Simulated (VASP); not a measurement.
# Sb2Te4O (C2/m) in VASP: notebook

The runs below take Sb2Te4O through relaxation of cell and atoms, with PBE.

All numbers are computed with VASP 6.6.1; they aren't measurements. Logs are shortened: lines on timing, memory, paths and dates and some standing lists are left out, and cuts for length are marked.

## 1. The crystal as given

Symmetry: C2/m, No. 12, monoclinic system. Conventional cell: a = 7.064 Å, b = 7.059 Å, c = 8.643 Å, α = 90.00°, β = 113.52°, γ = 90.00°. Sb (site symmetry m) has 9 Te at 3.27 to 3.54 Å as nearest neighbours. Te (site symmetry -1) is surrounded by 2 O at 2.50 Å. Te (site symmetry m) has 1 O at 2.43 Å as nearest neighbours. O (site symmetry 2/m) is surrounded by 6 Te at 2.43 to 2.50 Å.

The cell was built by a generator and needn't be a form met in nature.

## 2. Relaxation of cell and atoms, PBE

The input, INCAR:

```
PREC = Normal
ENCUT = 520
EDIFF = 1E-4
ISMEAR = 0
SIGMA = 0.15
LREAL = F
LASPH = T
NELM = 60
ALGO = Fast
ISIF = 3
LWAVE = F
LCHARG = F
GGA = PE
IBRION = 2
NSW = 24
EDIFFG = -0.08
KPAR = 2
```

The input, KPOINTS:

```
regular mesh
0
Gamma
  3 3 2
```

The input, POSCAR:

```
Sb2Te4O
1.0
    3.5319878400     -3.5295521400      0.0000000000
    3.5319878400      3.5295521400      0.0000000000
   -3.4492151000      0.0000000000      7.9249427300
Sb Te O
2 4 1
Direct
    0.6361219900      0.6361219900      0.2806259100
    0.3638780100      0.3638780100      0.7193740900
    0.5000000000      0.0000000000      0.0000000000
    0.8505458200      0.8505458200      0.6935235300
    0.0000000000      0.5000000000      0.0000000000
    0.1494541800      0.1494541800      0.3064764700
    0.0000000000      0.0000000000      0.0000000000
```

Potentials or basis: VASP PAW PBE potentials, release 64 (Sb, Te, O).

Command:

```
$ cat potpaw_PBE.64/Sb/POTCAR potpaw_PBE.64/Te/POTCAR potpaw_PBE.64/O/POTCAR > POTCAR
$ mpirun -np 2 vasp_std > vasp.out
```

OUTCAR:

```text
PREC = Normal
   ENCUT = 520
   EDIFF = 1E-4
   ISMEAR = 0
   LREAL = F
   LASPH = T
   NELM = 60
   ISIF = 3
   GGA = PE
   IBRION = 2
   NSW = 24
   EDIFFG = -0.08

 ion  position               nearest neighbor table
   1  0.636  0.636  0.281-   4 3.27   3 3.34   5 3.34   3 3.35   5 3.35   6 3.53   6 3.54   6 3.54
                             6 3.54
   2  0.364  0.364  0.719-   6 3.27   3 3.34   5 3.34   5 3.35   3 3.35   4 3.53   4 3.54   4 3.54
                             4 3.54
   3  0.500  0.000  0.000-   7 2.50   7 2.50   2 3.34   1 3.34   2 3.35   1 3.35   4 3.48   6 3.48
                             4 3.48   6 3.48   5 3.53   5 3.53   5 3.53   5 3.53
   4  0.851  0.851  0.694-   7 2.43   1 3.27   3 3.48   5 3.48   5 3.48   3 3.48   2 3.53   2 3.54
                             2 3.54   2 3.54
   5  0.000  0.500  0.000-   7 2.50   7 2.50   1 3.34   2 3.34   2 3.35   1 3.35   6 3.48   4 3.48
                             4 3.48   6 3.48   3 3.53   3 3.53   3 3.53   3 3.53
   6  0.149  0.149  0.306-   7 2.43   2 3.27   5 3.48   3 3.48   5 3.48   3 3.48   1 3.53   1 3.54
                             1 3.54   1 3.54
   7  0.000  0.000  0.000-   4 2.43   6 2.43   5 2.50   3 2.50   5 2.50   3 2.50

  LATTYP: Found a base centered monoclinic cell.
 ALAT       =     7.0639756800
 B/A-ratio  =     0.9993103883
 C/A-ratio  =     1.2235348502
 COS(beta)  =    -0.3990751994

  Lattice vectors:

 A1 = (   3.5319878400,  -3.5295521400,   0.0000000000)
 A2 = (   3.5319878400,   3.5295521400,   0.0000000000)
 A3 = (  -3.4492151000,   0.0000000000,   7.9249427300)

Analysis of symmetry for initial positions (statically):
=====================================================================
 Subroutine PRICEL returns:
 Original cell was already a primitive cell.

 Routine SETGRP: Setting up the symmetry group for a
 base centered monoclinic supercell.

 Subroutine GETGRP returns: Found  4 space group operations
 (whereof  4 operations were pure point group operations)
 out of a pool of  4 trial point group operations.

The static configuration has the point symmetry C_2h.

Analysis of symmetry for dynamics (positions and initial velocities):
=====================================================================
 Subroutine PRICEL returns:
 Original cell was already a primitive cell.

 Routine SETGRP: Setting up the symmetry group for a
 base centered monoclinic supercell.

 Subroutine GETGRP returns: Found  4 space group operations
 (whereof  4 operations were pure point group operations)
 out of a pool of  4 trial point group operations.

The dynamic configuration has the point symmetry C_2h.

 Subroutine INISYM returns: Found  4 space group operations
 (whereof  4 operations are pure point group operations),
 and found     1 'primitive' translations

----------------------------------------------------------------------------------------

                                     Primitive cell

  volume of cell :     197.5900

  direct lattice vectors                    reciprocal lattice vectors
     3.531987840 -3.529552140  0.000000000     0.141563341 -0.141661032  0.061613368
     3.531987840  3.529552140  0.000000000     0.141563341  0.141661032  0.061613368
    -3.449215100  0.000000000  7.924942730     0.000000000  0.000000000  0.126183877

  length of vectors
     4.993263103  4.993263103  8.643020426     0.209533374  0.209533374  0.126183877

  position of ions in fractional coordinates (direct lattice)
     0.636121990  0.636121990  0.280625910
     0.363878010  0.363878010  0.719374090
     0.500000000  0.000000000  0.000000000
     0.850545820  0.850545820  0.693523530
     0.000000000  0.500000000  0.000000000
     0.149454180  0.149454180  0.306476470
     0.000000000  0.000000000  0.000000000

  ion indices of the primitive-cell ions
   primitive index   ion index
                 1           1
                 2           2
                 3           3
                 4           4
                 5           5
                 6           6
                 7           7

----------------------------------------------------------------------------------------

 KPOINTS: regular mesh

Automatic generation of k-mesh.
 Grid dimensions read from file:
 generate k-points for:    3    3    2

 Generating k-lattice:

  Cartesian coordinates                     Fractional coordinates (reciprocal lattice)
     0.047187780 -0.047220344  0.020537789     0.333333333  0.000000000  0.000000000
     0.047187780  0.047220344  0.020537789     0.000000000  0.333333333  0.000000000
     0.000000000  0.000000000  0.063091939     0.000000000  0.000000000  0.500000000

  Length of vectors
     0.069844458  0.069844458  0.063091939

  Shift w.r.t. Gamma in fractional coordinates (k-lattice)
     0.000000000  0.000000000  0.000000000

 Subroutine IBZKPT returns following result:
 ===========================================

 Found      8 irreducible k-points:

 Following reciprocal coordinates:
            Coordinates               Weight
  0.000000  0.000000  0.000000      1.000000
  0.333333 -0.000000 -0.000000      4.000000
  0.333333  0.333333 -0.000000      2.000000
 -0.333333  0.333333  0.000000      2.000000
  0.000000  0.000000  0.500000      1.000000
  0.333333 -0.000000  0.500000      4.000000
  0.333333  0.333333  0.500000      2.000000
 -0.333333  0.333333  0.500000      2.000000
   k-points           NKPTS =      8   k-points in BZ     NKDIM =      8   number of bands    NBANDS=     24
   number of dos      NEDOS =    301   number of ions     NIONS =      7
   total plane-waves  NPLWV =  37632
   dimension x,y,z NGX =    28 NGY =   28 NGZ =   48
   dimension x,y,z NGXF=    56 NGYF=   56 NGZF=   96
   ions per type =               2   4   1
   NGX,Y,Z   is equivalent  to a cutoff of   9.32,  9.32,  9.23 a.u.
   NGXF,Y,Z  is equivalent  to a cutoff of  18.64, 18.64, 18.47 a.u.
 SYSTEM =  unknown system
   PREC   = normal    normal or accurate (medium, high low for compatibility)
   ISTART =      0    job   : 0-new  1-cont  2-samecut
   ICHARG =      2    charge: 1-file 2-atom 10-const
   ISPIN  =      1    spin polarized calculation?
   LNONCOLLINEAR =      F non collinear calculations
   LSORBIT =      F    spin-orbit coupling
   LASPH  =      T    aspherical Exc in radial PAW
   ENCUT  =  520.0 eV  38.22 Ry    6.18 a.u.   9.28  9.28 16.07*2*pi/ulx,y,z
   NELM   =     60;   NELMIN=  2; NELMDL= -5     # of ELM steps
   EDIFF  = 0.1E-03   stopping-criterion for ELM
   LREAL  =      F    real-space projection
   EDIFFG = -.8E-01   stopping-criterion for IOM
   NSW    =     24    number of steps for IOM
   IBRION =      2    ionic relax: 0-MD 1-quasi-New 2-CG
   NFREE  =      1    steps in history (QN), initial steepest desc. (CG)
   ISIF   =      3    stress and relaxation
   ISYM   =      2    0-nonsym 1-usesym 2-fastsym
   POTIM  = 0.5000    time-step for ionic-motion
   TEBEG  =    0.0;   TEEND  =   0.0 temperature during run
   PSTRESS=    0.0 pullay stress
   NELECT =      40.0000    total number of electrons
   NUPDOWN=      -1.0000    fix difference up-down
   EMIN   =  10.00;   EMAX   =-10.00  energy-range for DOS
   EFERMI =   0.00;   METHOD = LEGACY
   ISMEAR =     0;   SIGMA  =   0.15  broadening in eV -4-tet -1-fermi 0-gaus
   EFERMI_NEDOS =   21; number of points for ismear=-14 and -15
   IALGO  =     68    algorithm
   IMIX   =      4    mixing-type and parameters
     AMIX     =   0.40;   BMIX     =  1.00
     AMIX_MAG =   1.60;   BMIX_MAG =  1.00
  volume/ion in A,a.u.               =      28.23       190.49
  Fermi-wavevector in a.u.,A,eV,Ry     =   0.961258  1.816514 12.572007  0.924016
  Thomas-Fermi vector in A             =   2.090614
   LORBIT       =      0    0 simple, 1 ext, 2 COOP (PROOUT), +10 PAW based schemes
   GGA     = PE    functional components
   LHFCALC =     F    Hartree Fock is set to
   AEXX    =    0.0000 exact exchange contribution
   IVDW    =     0    specifies the selected vdW correction
   LEPSILON=     F    determine dielectric tensor
   LRPA    =     F    only Hartree local field effects (RPA)
 conjugate gradient relaxation of ions
 non-spin polarized calculation
 RMM-DIIS sequential band-by-band and
 Gauss-broadening in eV      SIGMA  =   0.15
  energy-cutoff  :      520.00
  volume of cell :      197.59
 maximum number of plane-waves:      5333
   NGX = 19   NGY = 19   NGZ = 33

--------------------------------------- Ionic step        1  -------------------------------------------

 number of electron      40.0000005 magnetization

 Free energy of the ion-electron system (eV)
  ---------------------------------------------------
  ext. energy  EPLUGINS =         0.00000000
  ---------------------------------------------------
  free energy    TOTEN  =       -23.58250523 eV

  energy without entropy =      -23.50209226  energy(sigma->0) =      -23.54229875

------------------------ aborting loop because EDIFF is reached ----------------------------------------

  FORCE on cell =-STRESS in cart. coord.  units (eV):
  Direction    XX          YY          ZZ          XY          YZ          ZX
  --------------------------------------------------------------------------------------
  -------------------------------------------------------------------------------------
  Total       -1.6525570     -2.5138899     -1.2845555      0.0000000      0.0000000     -0.2257542
  in kB      -13.3999166    -20.3841171    -10.4159411      0.0000000      0.0000000     -1.8305492
  external PRESSURE =     -14.7333249 kB  Pullay stress =       0.0000000 kB
[... 104 lines left out ...]
  FREE ENERGIE OF THE ION-ELECTRON SYSTEM (eV)
  ---------------------------------------------------
  free  energy   TOTEN  =       -24.1357046408 eV

  energy  without entropy=      -24.0486269491  energy(sigma->0) =      -24.09216579

 E-fermi :   7.9868     XC(G=0): -10.0351

 val. band max:        7.8658729239   @ k =   0.3333  -0.0000  -0.0000
 cond. band min:       8.1051953382   @ k =   0.3333  -0.0000  -0.0000
 fundamental gap:      0.2393224143
 Fermi energy:         7.9868126678

 k-point     1 :       0.0000    0.0000    0.0000
  band No.  band energies     occupation
      1     -12.6041      2.00000
      2      -5.2302      2.00000
      3      -3.7762      2.00000
      4      -3.3369      2.00000
      5      -1.7599      2.00000
      6      -1.1585      2.00000
[... 205 lines left out ...]
     23       9.0934      0.00000
     24      10.3823      0.00000

[... ionic steps 4 to 19 ...]

--------------------------------------- Ionic step       20  -------------------------------------------

 number of electron      40.0000012 magnetization

------------------------ aborting loop because EDIFF is reached ----------------------------------------
[... 77 lines left out ...]
--------------------------------------- Ionic step       22  -------------------------------------------

 number of electron      40.0000008 magnetization

 Free energy of the ion-electron system (eV)
  ---------------------------------------------------
  ext. energy  EPLUGINS =         0.00000000
  ---------------------------------------------------
  free energy    TOTEN  =       -26.19256765 eV

  energy without entropy =      -26.16316940  energy(sigma->0) =      -26.17786853

 E-fermi :   6.9805     XC(G=0):  -9.7315

 val. band max:        6.8922950640   @ k =   0.3333  -0.0000  -0.0000
 cond. band min:       7.0621767091   @ k =   0.3333  -0.0000  -0.0000
 fundamental gap:      0.1698816451
 Fermi energy:         6.9804656178

 k-point     1 :       0.0000    0.0000    0.0000
  band No.  band energies     occupation
      1     -12.7882      2.00000
      2      -5.8888      2.00000
      3      -4.2774      2.00000
      4      -4.1542      2.00000
      5      -2.3587      2.00000
      6      -1.8906      2.00000
[... 239 lines left out ...]
  FREE ENERGIE OF THE ION-ELECTRON SYSTEM (eV)
  ---------------------------------------------------
  free  energy   TOTEN  =       -26.1925676468 eV

  energy  without entropy=      -26.1631694043  energy(sigma->0) =      -26.17786853

 reached required accuracy - stopping structural energy minimisation
```

Wall time 2.7 min (2 MPI ranks of Intel Xeon Platinum 8375C at 2.90GHz (Ice Lake), shared host); peak memory 0.22 GiB.

Results:

```
Free energy                            : -26.1926 eV
Relaxed volume                         : 26.98 Å³/atom
Relaxed cell                           : a = 4.529 Å, b = 4.529 Å, c = 9.749 Å, α = 103.38°, β = 103.38°, γ = 90.51°
Space group after relaxing (to 0.05 Å) : C2/m (No. 12)
Energy gained by relaxing              : 372.9 meV/atom
Ionic steps                            : 22
Pressure after relaxing                : -0.1 GPa
Largest force after relaxing           : 0.070 eV/Å
Band gap on the k mesh                 : none (metal or under the smearing width)
```

Forces on the atoms (eV/Å):
```
Sb   0.022  0.000  0.067
Sb  -0.022  0.000 -0.067
Te   0.000  0.000  0.000
Te  -0.016  0.000  0.031
Te   0.000  0.000  0.000
Te   0.016  0.000 -0.031
O    0.000  0.000  0.000
```

The path:
```
step  energy change (eV)  largest force (eV/Å)  pressure (GPa)  volume (Å³)
   1              0.0000                1.5792           -1.47       197.59
   2             -0.2885                1.5232           -0.14       190.26
   3             -0.5532                1.0004            7.06       169.30
   4             -0.5956                1.3170            4.39       175.77
   5             -0.7383                1.1427            3.77       176.26
   6             -1.0925                0.5468            3.05       177.68
   7             -1.2762                1.0242            2.84       180.33
   8             -1.3031                0.6585            2.73       179.71
   9             -1.5440                0.7102            0.33       185.25
  10             -1.7190                1.0492           -2.83       195.55
  11             -1.9416                1.2086           -1.81       192.06
  12             -1.9914                1.2321           -0.91       189.97
  13             -2.1373                1.1223           -0.10       186.63
  14             -2.3175                0.6564            3.78       176.79
  15             -2.3917                0.6345            3.33       178.24
  16             -2.4981                0.6233            2.20       181.67
  17             -2.4719                0.7329            0.49       188.62
  18             -2.5223                0.6492            1.42       184.55
  19             -2.5912                0.2754            0.34       187.50
  20             -2.6068                0.1005           -0.60       190.02
  21             -2.6068                0.0803           -0.47       189.72
  22             -2.6101                0.0702           -0.10       188.85
```

Final structure:
```xyz
7
Lattice="3.1881 -3.2169 -0.0250 3.1881 3.2169 -0.0250 -3.1331 0.0000 9.2317" Properties=species:S:1:pos:R:3 pbc="T T T"
Sb    3.2468    0.0000    2.8927
Sb   -0.0037    0.0000    6.2890
Te    1.5941   -1.6084   -0.0125
Te    3.2265    0.0000    5.7979
Te    1.5941    1.6084   -0.0125
Te    0.0166    0.0000    3.3837
O     0.0000    0.0000    0.0000
```

Levels at points of the mesh, in eV from the Fermi level:
| k point | band 16 | band 17 | band 18 | band 19 | band 20 | band 21 | band 22 | band 23 |
| --- | --- | --- | --- | --- | --- | --- | --- | --- |
| (0.00, 0.00, 0.00) | -2.24 | -0.93 | -0.77 | -0.52 | -0.42 | 1.99 | 2.21 | 2.49 |
| (0.00, 0.00, 0.50) | -1.34 | -1.07 | -0.90 | -0.50 | -0.49 | 0.36 | 1.78 | 2.01 |

Caveat: the k mesh is coarse (spacing up to 0.44 Å⁻¹), so the values aren't converged; this functional lacks dispersion, which binds the layers, so the pressure and a relaxed spacing across them are unreliable; the relaxation stopped at a loose force limit of 0.08 eV/Å, so its end isn't a converged minimum.

(Continued in part 2 of 2.)
